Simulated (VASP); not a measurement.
Given:

```xyz
1
Lattice="-1.6431 1.6267 2.5081 1.6431 -1.6267 2.5081 1.6431 1.6267 -2.5081" Properties=species:S:1:pos:R:3 pbc="T T T"
In     0.0000     0.0000     5.0162
```

The numbers are results of PBE GGA, VASP's PBE PAW potentials (set 64) (plane waves; VASP 6.6.1), not measurements. Run with 480 eV cut-off, 14×14×14 Γ-centred mesh, first-order Methfessel-Paxton smearing of 0.10 eV, potentials In_d.

Unless said otherwise, spin-orbit coupling is left out, though it shifts the bands of the heavy elements here.

**Question.** Predict the energy per atom (σ→0), band gap (on the k-mesh) with the smallest direct gap where there is one.

**Answer.** 
- band gap (on the k-mesh): none (metal, semimetal or under 0.01 eV)
- energy per atom (σ→0): -2.560 eV/atom

The absolute energy has meaning only against runs of the same code, potentials and settings.

The compound is In in the bct structure. This cell was strained or had an atom moved on purpose.
